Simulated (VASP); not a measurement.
Computed with PW91 GGA, VASP's PBE PAW potentials (set 64) (plane waves; VASP 6.6.1).

The input files of a VASP run:

**POSCAR**
```
Au
1
    0.0000000000     2.0400000000     2.0400000000
    2.0400000000     0.0000000000     2.0400000000
    2.0400000000     2.0400000000     0.0000000000
Au
1
Direct
  0.0000000000   0.0000000000   0.0000000000
```

INCAR:
```
! general
SYSTEM =Au
PREC   =Accurate
ENCUT  =520
LREAL  =F
LASPH  =T

! electronic loop
EDIFF  =1E-6
NELM   =100
ALGO   =Normal
LMAXMIX=6

! smearing
ISMEAR =1
SIGMA  =0.1

! functional
GGA    =91

! ions
IBRION =2
NSW    =60
ISIF   =3
EDIFFG =-0.01

! output
LWAVE  =F
LCHARG =F
```

### KPOINTS
```
Automatic mesh
0
Gamma
14 14 14
0 0 0
```

POTCAR, in this order: Au (PBE.64 set). Program: vasp_std.

Output

**OUTCAR**
```
 ion  position               nearest neighbor table
   1  0.000  0.000  0.000-
  LATTYP: Found a face centered cubic cell.
 ALAT       =     4.0800000000
 Subroutine PRICEL returns:
 Original cell was already a primitive cell.
 Subroutine GETGRP returns: Found 48 space group operations
The static configuration has the point symmetry O_h .
The dynamic configuration has the point symmetry O_h .
 Subroutine INISYM returns: Found 48 space group operations
 Subroutine IBZKPT returns following result:
 Found    104 irreducible k-points:

 Following reciprocal coordinates:
            Coordinates               Weight
  0.000000  0.000000  0.000000      1.000000
  0.071429  0.000000  0.000000      8.000000
  0.142857  0.000000  0.000000      8.000000
  0.214286  0.000000  0.000000      8.000000
  0.285714  0.000000  0.000000      8.000000
  0.357143  0.000000  0.000000      8.000000
  0.428571  0.000000  0.000000      8.000000
  0.500000  0.000000  0.000000      4.000000
  0.071429  0.071429  0.000000      6.000000
  0.142857  0.071429  0.000000     24.000000
  0.214286  0.071429  0.000000     24.000000
  0.285714  0.071429  0.000000     24.000000
  0.357143  0.071429  0.000000     24.000000
  0.428571  0.071429  0.000000     24.000000
  0.500000  0.071429  0.000000     24.000000
 -0.428571  0.071429  0.000000     24.000000
 -0.357143  0.071429  0.000000     24.000000
 -0.285714  0.071429  0.000000     24.000000
 -0.214286  0.071429  0.000000     24.000000
 -0.142857  0.071429  0.000000     24.000000
 -0.071429  0.071429  0.000000     12.000000
  0.142857  0.142857  0.000000      6.000000
  0.214286  0.142857  0.000000     24.000000
  0.285714  0.142857  0.000000     24.000000
  0.357143  0.142857  0.000000     24.000000
  0.428571  0.142857  0.000000     24.000000
  0.500000  0.142857  0.000000     24.000000
 -0.428571  0.142857  0.000000     24.000000
 -0.357143  0.142857  0.000000     24.000000
 -0.285714  0.142857  0.000000     24.000000
 -0.214286  0.142857  0.000000     24.000000
 -0.142857  0.142857  0.000000     12.000000
  0.214286  0.214286  0.000000      6.000000
  0.285714  0.214286  0.000000     24.000000
  0.357143  0.214286  0.000000     24.000000
  0.428571  0.214286  0.000000     24.000000
  0.500000  0.214286  0.000000     24.000000
 -0.428571  0.214286  0.000000     24.000000
 -0.357143  0.214286  0.000000     24.000000
 -0.285714  0.214286  0.000000     24.000000
   k-points           NKPTS =    104   k-points in BZ     NKDIM =    104   number of bands    NBANDS=      9
   number of dos      NEDOS =    301   number of ions     NIONS =      1
   total plane-waves  NPLWV =  13824
   dimension x,y,z NGX =    24 NGY =   24 NGZ =   24
   dimension x,y,z NGXF=    48 NGYF=   48 NGZF=   48
   ions per type =               1
   PREC   = accura    normal or accurate (medium, high low for compatibility)
   ISTART =      0    job   : 0-new  1-cont  2-samecut
   ICHARG =      2    charge: 1-file 2-atom 10-const
   ISPIN  =      1    spin polarized calculation?
   LNONCOLLINEAR =      F non collinear calculations
   LSORBIT =      F    spin-orbit coupling
   INIWAV =      1    electr: 0-lowe 1-rand  2-diag
   ENCUT  =  520.0 eV  38.22 Ry    6.18 a.u.   5.36  5.36  5.36*2*pi/ulx,y,z
   NELM   =    100;   NELMIN=  2; NELMDL= -5     # of ELM steps
   EDIFF  = 0.1E-05   stopping-criterion for ELM
   LREAL  =      F    real-space projection
   NLSPLINE    = F    spline interpolate recip. space projectors
   LMAXMIX     =    6 max onsite mixed and CHGCAR
   VOSKOWN=      0    Vosko Wilk Nusair interpolation
...
```

OSZICAR:
```
       N       E                     dE             d eps       ncg     rms          rms(c)
DAV:   1     0.423947032340E+02    0.42395E+02   -0.59672E+03  2081   0.110E+03
DAV:   2    -0.315579970788E+01   -0.45551E+02   -0.42981E+02  1938   0.198E+02
DAV:   3    -0.353147608775E+01   -0.37568E+00   -0.37532E+00  2220   0.192E+01
DAV:   4    -0.353254896560E+01   -0.10729E-02   -0.10728E-02  2122   0.104E+00
DAV:   5    -0.353255575812E+01   -0.67925E-05   -0.67925E-05  2167   0.807E-02    0.957E+00
DAV:   6    -0.323914886526E+01    0.29341E+00   -0.94315E-01  1899   0.953E+00    0.583E+00
DAV:   7    -0.321680612976E+01    0.22343E-01   -0.91580E-02  2003   0.292E+00    0.273E+00
DAV:   8    -0.321423778529E+01    0.25683E-02   -0.19115E-03  1984   0.483E-01    0.278E-01
DAV:   9    -0.321421986821E+01    0.17917E-04   -0.71365E-06  2083   0.302E-02    0.165E-02
DAV:  10    -0.321422415880E+01   -0.42906E-05   -0.16676E-06  2086   0.160E-02    0.270E-03
DAV:  11    -0.321422410357E+01    0.55234E-07   -0.33455E-08   961   0.184E-03
   1 F= -.32142241E+01 E0= -.32143712E+01  d E =-.321422E+01
       N       E                     dE             d eps       ncg     rms          rms(c)
DAV:   1    -0.618547286125E+01   -0.29712E+01   -0.64219E+01  1900   0.903E+01    0.137E+01
DAV:   2    -0.334932442939E+01    0.28361E+01   -0.84400E+00  1880   0.288E+01    0.621E+00
DAV:   3    -0.319033651099E+01    0.15899E+00   -0.68730E-01  1929   0.764E+00    0.488E+00
DAV:   4    -0.318661626084E+01    0.37203E-02   -0.12724E-02  1986   0.102E+00    0.131E+00
DAV:   5    -0.318619872661E+01    0.41753E-03   -0.54780E-03  2097   0.528E-01    0.227E-02
DAV:   6    -0.318625292326E+01   -0.54197E-04   -0.59724E-05  2041   0.789E-02    0.103E-02
DAV:   7    -0.318625795938E+01   -0.50361E-05   -0.22568E-06  2178   0.131E-02    0.536E-03
DAV:   8    -0.318625786778E+01    0.91603E-07   -0.40119E-08   957   0.179E-03
   2 F= -.31862579E+01 E0= -.31862213E+01  d E =0.279662E-01
       N       E                     dE             d eps       ncg     rms          rms(c)
DAV:   1    -0.439901746916E+01   -0.12128E+01   -0.22976E+01  1919   0.524E+01    0.659E+00
DAV:   2    -0.327925080728E+01    0.11198E+01   -0.42339E+00  1887   0.193E+01    0.152E+00
DAV:   3    -0.324566520200E+01    0.33586E-01   -0.17455E-01  1961   0.374E+00    0.118E+00
DAV:   4    -0.324640767485E+01   -0.74247E-03   -0.63799E-03  1994   0.669E-01    0.123E-01
DAV:   5    -0.324660980559E+01   -0.20213E-03   -0.18236E-04  2305   0.102E-01    0.319E-02
DAV:   6    -0.324662632765E+01   -0.16522E-04   -0.45615E-06  2029   0.209E-02    0.252E-03
DAV:   7    -0.324662625341E+01    0.74238E-07   -0.14911E-07   990   0.387E-03
   3 F= -.32466263E+01 E0= -.32468107E+01  d E =-.324021E-01
       N       E                     dE             d eps       ncg     rms          rms(c)
DAV:   1    -0.324694133893E+01   -0.31501E-03   -0.59263E-03  1909   0.858E-01    0.102E-01
DAV:   2    -0.324666036472E+01    0.28097E-03   -0.99297E-04  1888   0.303E-01    0.386E-02
DAV:   3    -0.324665095470E+01    0.94100E-05   -0.48420E-05  1943   0.634E-02    0.288E-02
DAV:   4    -0.324665216075E+01   -0.12060E-05   -0.19926E-06  1999   0.122E-02    0.773E-04
DAV:   5    -0.324665215971E+01    0.10422E-08   -0.37243E-08   936   0.195E-03
   4 F= -.32466522E+01 E0= -.32468411E+01  d E =-.324281E-01
```

OUTCAR:
```
------------------------ aborting loop because EDIFF is reached ----------------------------------------
  FORCE on cell =-STRESS in cart. coord.  units (eV):
  Direction    XX          YY          ZZ          XY          YZ          ZX
  --------------------------------------------------------------------------------------
  Total       -0.0053268     -0.0053268     -0.0053268      0.0000000     -0.0000000     -0.0000000
  in kB       -0.4725178     -0.4725178     -0.4725178      0.0000000     -0.0000000     -0.0000000
  external PRESSURE =      -0.4725178 kB  Pullay stress =       0.0000000 kB
  volume of cell :       18.06
      direct lattice vectors                 reciprocal lattice vectors
     0.000000000  2.082456943  2.082456943    -0.240101003  0.240101003  0.240101003
     2.082456943 -0.000000000  2.082456943     0.240101003 -0.240101003  0.240101003
     2.082456943  2.082456943  0.000000000     0.240101003  0.240101003 -0.240101003
 POSITION                                       TOTAL-FORCE (eV/Angst)
 -----------------------------------------------------------------------------------
      0.00000      0.00000      0.00000         0.000000      0.000000      0.000000
 -----------------------------------------------------------------------------------
    total drift:                               -0.000000      0.000000      0.000000
  FREE ENERGIE OF THE ION-ELECTRON SYSTEM (eV)
  ---------------------------------------------------
  free  energy   TOTEN  =        -3.2466521597 eV

  energy  without entropy=       -3.2472191211  energy(sigma->0) =       -3.24684115

 reached required accuracy - stopping structural energy minimisation
```
(Selected blocks of OUTCAR.)

File CONTCAR:
```
Au
   1.00000000000000
     0.0000000000000000    2.0824569434307687    2.0824569434307687
     2.0824569434307687   -0.0000000000000000    2.0824569434307687
     2.0824569434307687    2.0824569434307687    0.0000000000000000
  Au
     1
Direct
     0.0000000000000000    0.0000000000000000    0.0000000000000000
```

### OUTCAR
```
 val. band max:        8.4140369477   @ k =   0.5000   0.0714   0.0000

 cond. band min:       8.5391941821   @ k =   0.5000   0.3571   0.1429


 Fermi energy:         8.4682537428

 k-point     1 :       0.0000    0.0000    0.0000
  band No.  band energies     occupation
      1      -0.7040      2.00000
      2       4.1349      2.00000
      3       4.1349      2.00000
      4       4.1349      2.00000
      5       5.5105      2.00000
      6       5.5105      2.00000
      7      23.1417      0.00000
      8      26.7836      0.00000
      9      26.7836      0.00000

 k-point     2 :       0.0714    0.0000    0.0000
  band No.  band energies     occupation
      1      -0.5352      2.00000
      2       4.0843      2.00000
      3       4.1906      2.00000
      4       4.1906      2.00000
      5       5.4868      2.00000
      6       5.4868      2.00000
      7      23.3183      0.00000
      8      25.6946      0.00000
      9      26.9650      0.00000

 k-point     3 :       0.1429    0.0000    0.0000
  band No.  band energies     occupation
      1      -0.0520      2.00000
      2       3.9741      2.00000
      3       4.3194      2.00000
      4       4.3194      2.00000
      5       5.4577      2.00000
      6       5.4577      2.00000
      7      23.1335      0.00000
      8      24.1397      0.00000
      9      27.4375      0.00000

 k-point     4 :       0.2143    0.0000    0.0000
  band No.  band energies     occupation
      1       0.6499      2.00000
      2       3.9428      2.00000
      3       4.4021      2.00000
      4       4.4021      2.00000
      5       5.5461      2.00000
      6       5.5461      2.00000
      7      20.7303      0.00000
      8      24.2170      0.00000
      9      27.8729      0.00000

 k-point     5 :       0.2857    0.0000    0.0000
  band No.  band energies     occupation
      1       1.3187      2.00000
      2       4.2825      2.00000
      3       4.3523      2.00000
...
```

Energy and stress use the plane-wave basis of the starting cell. Unless said otherwise, spin-orbit coupling is left out, though it shifts the bands of the heavy elements here.

The compound is Au in the fcc structure. This run relaxes it. Gold is a metal: the "val. band max" and "cond. band min" in the output are only the levels nearest the Fermi energy on this k-mesh, and their spacing is no band gap. Symmetry was kept, so distortions that lower it aren't found.
